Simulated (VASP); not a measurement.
# NaH (I4/mmm) in VASP: notebook

The runs below take NaH through single point, with PBE.

Program: VASP 6.6.1. These are calculated values, not measurements. Logs are shortened: lines on timing, memory, paths and dates and some standing lists are left out, and cuts for length are marked.

## 1. The cell of the first run

Symmetry: I4/mmm, No. 139, tetragonal system. Conventional cell: a = 3.369 Å, b = 3.369 Å, c = 4.872 Å, α = 90.00°, β = 90.00°, γ = 90.00°. H (site symmetry 4/mmm) has 6 Na at 2.38 to 2.44 Å within 3.1 Å. Na (site symmetry 4/mmm) has 6 H at 2.38 to 2.44 Å within 3.1 Å.

## 2. Single point, PBE

INCAR

```
ALGO = Normal
EDIFF = 1E-6
ENCUT = 520
GGA = PE
ISIF = 2
ISMEAR = 0
LASPH = T
LCHARG = F
LREAL = F
LWAVE = F
NBANDS = 16
NELM = 60
PREC = Accurate
SIGMA = 0.01
```

KPOINTS

```
k-points
0
Gamma
  8 8 6
```

POSCAR

```
NaH
1.0
    3.3690000000      0.0000000000      0.0000000000
    0.0000000000      3.3690000000      0.0000000000
    0.0000000000      0.0000000000      4.8723753332
H Na
2 2
Direct
    0.0000000000      0.0000000000      0.0000000000
    0.5000000000      0.5000000000      0.5000000000
    0.5000000000      0.5000000000      0.0000000000
    0.0000000000      0.0000000000      0.5000000000
```

Potentials or basis: VASP PAW PBE potentials, release 64 (H, Na_pv).

Run with:

```bash
$ cat potpaw_PBE.64/H/POTCAR potpaw_PBE.64/Na_pv/POTCAR > POTCAR
$ mpirun -np 1 vasp_std > vasp.out
```

OUTCAR:

```text
EDIFF = 1E-6
   ENCUT = 520
   GGA = PE
   ISIF = 2
   ISMEAR = 0
   LASPH = T
   LREAL = F
   NELM = 60
   PREC = Accurate

 ion  position               nearest neighbor table
   1  0.000  0.000  0.000-
   2  0.500  0.500  0.500-
   3  0.500  0.500  0.000-
   4  0.000  0.000  0.500-

  LATTYP: Found a simple tetragonal cell.
 ALAT       =     3.3690000000
 C/A-ratio  =     1.4462378549

  Lattice vectors:

 A1 = (   3.3690000000,   0.0000000000,   0.0000000000)
 A2 = (   0.0000000000,   3.3690000000,   0.0000000000)
 A3 = (   0.0000000000,   0.0000000000,   4.8723753332)

Analysis of symmetry for initial positions (statically):
=====================================================================
 Subroutine PRICEL returns following result:

  LATTYP: Found a body centered tetragonal cell.
 ALAT       =     3.3690000000
 C/A-ratio  =     1.4462378549

  Lattice vectors:

 A1 = (   1.6845000000,  -1.6845000000,  -2.4361876666)
 A2 = (  -1.6845000000,   1.6845000000,  -2.4361876666)
 A3 = (   1.6845000000,   1.6845000000,   2.4361876666)

   2 primitive cells build up your supercell.

 Routine SETGRP: Setting up the symmetry group for a
 simple tetragonal supercell.

 Subroutine GETGRP returns: Found 16 space group operations
 (whereof 16 operations were pure point group operations)
 out of a pool of 16 trial point group operations.

The static configuration has the point symmetry D_4h.

Analysis of symmetry for dynamics (positions and initial velocities):
=====================================================================
 Subroutine PRICEL returns following result:

  LATTYP: Found a body centered tetragonal cell.
 ALAT       =     3.3690000000
 C/A-ratio  =     1.4462378549

  Lattice vectors:

 A1 = (   1.6845000000,  -1.6845000000,  -2.4361876666)
 A2 = (  -1.6845000000,   1.6845000000,  -2.4361876666)
 A3 = (   1.6845000000,   1.6845000000,   2.4361876666)

   2 primitive cells build up your supercell.

 Routine SETGRP: Setting up the symmetry group for a
 simple tetragonal supercell.

 Subroutine GETGRP returns: Found 16 space group operations
 (whereof 16 operations were pure point group operations)
 out of a pool of 16 trial point group operations.

The dynamic configuration has the point symmetry D_4h.

 Subroutine INISYM returns: Found 16 space group operations
 (whereof 16 operations are pure point group operations),
 and found     2 'primitive' translations

----------------------------------------------------------------------------------------

                                     Primitive cell

  volume of cell :      27.6511

  direct lattice vectors                    reciprocal lattice vectors
     1.684500000 -1.684500000 -2.436187667     0.296823983  0.000000000 -0.205238704
    -1.684500000  1.684500000 -2.436187667    -0.000000000  0.296823983 -0.205238704
     1.684500000  1.684500000  2.436187667     0.296823983  0.296823983  0.000000000

  length of vectors
     3.407358338  3.407358338  3.407358338     0.360870341  0.360870341  0.419772503

  position of ions in fractional coordinates (direct lattice)
     0.000000000  0.000000000  0.000000000
     0.500000000  0.500000000  0.000000000

  ion indices of the primitive-cell ions
   primitive index   ion index
                 1           1
                 2           4

----------------------------------------------------------------------------------------

 KPOINTS: k-points

Automatic generation of k-mesh.
 Grid dimensions read from file:
 generate k-points for:    8    8    6

 Generating k-lattice:

  Cartesian coordinates                     Fractional coordinates (reciprocal lattice)
     0.037102998  0.000000000  0.000000000     0.125000000  0.000000000  0.000000000
     0.000000000  0.037102998  0.000000000     0.000000000  0.125000000  0.000000000
     0.000000000  0.000000000  0.034206451     0.000000000  0.000000000  0.166666667

  Length of vectors
     0.037102998  0.037102998  0.034206451

  Shift w.r.t. Gamma in fractional coordinates (k-lattice)
     0.000000000  0.000000000  0.000000000

 Subroutine IBZKPT returns following result:
 ===========================================

 Found     60 irreducible k-points:

 Following reciprocal coordinates:
            Coordinates               Weight
  0.000000  0.000000  0.000000      1.000000
  0.125000  0.000000  0.000000      4.000000
  0.250000  0.000000  0.000000      4.000000
  0.375000  0.000000  0.000000      4.000000
  0.500000  0.000000  0.000000      2.000000
  0.125000  0.125000  0.000000      4.000000
[... 16 lines left out ...]
  0.375000  0.125000  0.166667     16.000000
  0.500000  0.125000  0.166667      8.000000
 [... further k-points ...]
   k-points           NKPTS =     60   k-points in BZ     NKDIM =     60   number of bands    NBANDS=     16
   number of dos      NEDOS =    301   number of ions     NIONS =      4
   total plane-waves  NPLWV =  28224
   dimension x,y,z NGX =    28 NGY =   28 NGZ =   36
   dimension x,y,z NGXF=    56 NGYF=   56 NGZF=   72
   ions per type =               2   2
   NGX,Y,Z   is equivalent  to a cutoff of  13.82, 13.82, 12.28 a.u.
   NGXF,Y,Z  is equivalent  to a cutoff of  27.63, 27.63, 24.57 a.u.
 SYSTEM =  unknown system
   PREC   = accura    normal or accurate (medium, high low for compatibility)
   ISTART =      0    job   : 0-new  1-cont  2-samecut
   ICHARG =      2    charge: 1-file 2-atom 10-const
   ISPIN  =      1    spin polarized calculation?
   LNONCOLLINEAR =      F non collinear calculations
   LSORBIT =      F    spin-orbit coupling
   LASPH  =      T    aspherical Exc in radial PAW
   ENCUT  =  520.0 eV  38.22 Ry    6.18 a.u.   6.26  6.26  9.06*2*pi/ulx,y,z
   NELM   =     60;   NELMIN=  2; NELMDL= -5     # of ELM steps
   EDIFF  = 0.1E-05   stopping-criterion for ELM
   LREAL  =      F    real-space projection
   EDIFFG = 0.1E-04   stopping-criterion for IOM
   NSW    =      0    number of steps for IOM
   IBRION =     -1    ionic relax: 0-MD 1-quasi-New 2-CG
   NFREE  =      0    steps in history (QN), initial steepest desc. (CG)
   ISIF   =      2    stress and relaxation
   ISYM   =      2    0-nonsym 1-usesym 2-fastsym
   POTIM  = 0.5000    time-step for ionic-motion
   TEBEG  =    0.0;   TEEND  =   0.0 temperature during run
   PSTRESS=    0.0 pullay stress
   NELECT =      16.0000    total number of electrons
   NUPDOWN=      -1.0000    fix difference up-down
   EMIN   =  10.00;   EMAX   =-10.00  energy-range for DOS
   EFERMI =   0.00;   METHOD = LEGACY
   ISMEAR =     0;   SIGMA  =   0.01  broadening in eV -4-tet -1-fermi 0-gaus
   EFERMI_NEDOS =   21; number of points for ismear=-14 and -15
   IALGO  =     38    algorithm
   IMIX   =      4    mixing-type and parameters
     AMIX     =   0.40;   BMIX     =  1.00
     AMIX_MAG =   1.60;   BMIX_MAG =  1.00
  volume/ion in A,a.u.               =      13.83        93.30
  Fermi-wavevector in a.u.,A,eV,Ry     =   1.082764  2.046128 15.951177  1.172378
  Thomas-Fermi vector in A             =   2.218814
   LORBIT       =      0    0 simple, 1 ext, 2 COOP (PROOUT), +10 PAW based schemes
   GGA     = PE    functional components
   LHFCALC =     F    Hartree Fock is set to
   AEXX    =    0.0000 exact exchange contribution
   IVDW    =     0    specifies the selected vdW correction
   LEPSILON=     F    determine dielectric tensor
   LRPA    =     F    only Hartree local field effects (RPA)
 non-spin polarized calculation
 Gauss-broadening in eV      SIGMA  =   0.01
  energy-cutoff  :      520.00
  volume of cell :       55.30
 maximum number of plane-waves:      1508
 NGX is ok and might be reduce to    28
   NGX = 13   NGY = 13   NGZ = 19

 number of electron      15.9999987 magnetization

 Free energy of the ion-electron system (eV)
  ---------------------------------------------------
  ext. energy  EPLUGINS =         0.00000000
  ---------------------------------------------------
  free energy    TOTEN  =       -10.17140473 eV

  energy without entropy =      -10.17140473  energy(sigma->0) =      -10.17140473

 E-fermi :  -0.9413     XC(G=0):  -7.8372

 val. band max:       -1.0296470462   @ k =   0.5000   0.5000   0.5000
 cond. band min:       2.7465902863   @ k =   0.5000   0.0000   0.5000
 fundamental gap:      3.7762373325
 Fermi energy:        -0.9412547098

 k-point     1 :       0.0000    0.0000    0.0000
  band No.  band energies     occupation
      1     -23.2093      2.00000
      2     -23.1444      2.00000
      3     -23.1444      2.00000
      4     -23.1209      2.00000
      5     -23.1128      2.00000
      6     -23.1128      2.00000
[... 8 lines left out ...]
     15      14.6309      0.00000
     16      14.7473      0.00000

 k-point     2 :       0.1250    0.0000    0.0000
  band No.  band energies     occupation
      1     -23.2051      2.00000
      2     -23.1516      2.00000
      3     -23.1424      2.00000
      4     -23.1234      2.00000
      5     -23.1226      2.00000
      6     -23.1132      2.00000
[... 8 lines left out ...]
     15      13.1075      0.00000
     16      13.5597      0.00000

 k-point     3 :       0.2500    0.0000    0.0000
  band No.  band energies     occupation
      1     -23.1934      2.00000
      2     -23.1687      2.00000
      3     -23.1468      2.00000
      4     -23.1371      2.00000
      5     -23.1309      2.00000
      6     -23.1148      2.00000
[... 8 lines left out ...]
     15      13.1906      0.00000
     16      14.8151      0.00000
[... 362 lines left out ...]
 k-point    23 :       0.3750    0.1250    0.1667
  band No.  band energies     occupation
      1     -23.1952      2.00000
      2     -23.1822      2.00000
      3     -23.1617      2.00000
      4     -23.1377      2.00000
      5     -23.1347      2.00000
      6     -23.1255      2.00000
[... 8 lines left out ...]
     15      13.6458      0.00000
     16      14.3535      0.00000

 k-point    24 :       0.5000    0.1250    0.1667
  band No.  band energies     occupation
      1     -23.1956      2.00000
      2     -23.1956      2.00000
      3     -23.1501      2.00000
      4     -23.1501      2.00000
      5     -23.1294      2.00000
      6     -23.1294      2.00000
[... 8 lines left out ...]
     15      13.9131      0.00000
     16      13.9131      0.00000

 [... further k-points ...]

------------------------ aborting loop because EDIFF is reached ----------------------------------------

  FORCE on cell =-STRESS in cart. coord.  units (eV):
  Direction    XX          YY          ZZ          XY          YZ          ZX
  --------------------------------------------------------------------------------------
  -------------------------------------------------------------------------------------
  Total        0.2499720      0.2499720     -0.0099765      0.0000000      0.0000000      0.0000000
  in kB        7.2420113      7.2420113     -0.2890309      0.0000000      0.0000000      0.0000000
  external PRESSURE =       4.7316639 kB  Pullay stress =       0.0000000 kB

 VOLUME and BASIS-vectors are now :
 -----------------------------------------------------------------------------
  energy-cutoff  :      520.00
  volume of cell :       55.30
      direct lattice vectors                 reciprocal lattice vectors
     3.369000000  0.000000000  0.000000000     0.296823983  0.000000000  0.000000000
     0.000000000  3.369000000  0.000000000     0.000000000  0.296823983  0.000000000
     0.000000000  0.000000000  4.872375333     0.000000000  0.000000000  0.205238704

 POSITION                                       TOTAL-FORCE (eV/Angst)
 -----------------------------------------------------------------------------------
      0.00000      0.00000      0.00000        -0.000000     -0.000000      0.000000
      1.68450      1.68450      2.43619         0.000000      0.000000      0.000000
      1.68450      1.68450      0.00000         0.000000     -0.000000     -0.000000
      0.00000      0.00000      2.43619        -0.000000     -0.000000     -0.000000
 -----------------------------------------------------------------------------------
    total drift:                                0.000000      0.000000      0.000000

  FREE ENERGIE OF THE ION-ELECTRON SYSTEM (eV)
  ---------------------------------------------------
  free  energy   TOTEN  =       -10.1714047311 eV

  energy  without entropy=      -10.1714047311  energy(sigma->0) =      -10.17140473
```

Run time: 36 s. Hardware: 1 thread of Intel Xeon 8259CL, shared host; peak memory 0.19 GiB.

Results:

| Item | Value |
| --- | --- |
| Free energy | -10.1714 eV |
| Pressure | 0.5 GPa |
| Band gap on the k mesh | 3.78 eV |

A k mesh can miss the band edges.

## 3. Single point, PBE

This run uses another cell than the first one, of 13.88 Å³/atom.

INCAR

```
SYSTEM = NaH
  PREC = Accurate
  ENCUT = 520
  EDIFF = 1E-7
  ISMEAR = 0
  SIGMA = 0.01
  LREAL = .FALSE.
  LASPH = .TRUE.
  NELM = 60
  ALGO = Normal
  ISIF = 2
  LWAVE = .FALSE.
  LCHARG = .FALSE.
  GGA = PE
  NBANDS = 16
```

KPOINTS

```
regular mesh
0
G
  8 8 6
  0 0 0
```

Edit POSCAR of step 2 so:

```diff
@@ -4,3 +4,3 @@
     0.0000000000      3.3690000000      0.0000000000
-    0.0000000000      0.0000000000      4.8723753332
+    0.0000000000      0.0000000000      4.8928601559
 H Na
```

Potentials or basis: VASP PAW PBE potentials, release 64 (H, Na_pv).

Run with:

```bash
$ cat potpaw_PBE.64/H/POTCAR potpaw_PBE.64/Na_pv/POTCAR > POTCAR
$ mpirun -np 1 vasp_std > vasp.out
```

It took 41 s on 1 thread of Intel Xeon 8259CL, shared host; peak memory 0.19 GiB.

It converged, with:

| Property | Result |
| --- | --- |
| Free energy | -10.1713 eV |
| Pressure | 0.4 GPa |
| Band gap on the k mesh | 3.77 eV |

Stress tensor (GPa, compression positive):
```
 0.66  0.00  0.00
 0.00  0.66  0.00
 0.00  0.00 -0.21
```

Levels at points of the mesh, in eV from the valence-band top:
```tsv
k point	band 4	band 5	band 6	band 7	band 8	band 9	band 10	band 11	band 12	band 13
(0.00, 0.00, 0.00)	-22.10	-22.09	-22.09	-3.69	-0.29	4.44	10.25	10.53	10.98	10.98
(0.50, 0.00, 0.00)	-22.14	-22.10	-22.10	-1.20	-1.20	5.85	5.85	7.33	7.33	13.36
(0.50, 0.50, 0.00)	-22.13	-22.13	-22.13	-0.16	-0.16	4.75	4.75	9.99	9.99	10.62
(0.00, 0.00, 0.50)	-22.11	-22.11	-22.11	-2.37	-2.37	7.43	7.43	11.79	11.79	12.22
(0.50, 0.00, 0.50)	-22.11	-22.10	-22.10	-0.89	-0.89	3.77	3.77	10.86	10.86	13.26
(0.50, 0.50, 0.50)	-22.16	-22.14	-22.14	0.00	0.00	6.11	6.11	6.11	6.11	8.48
```
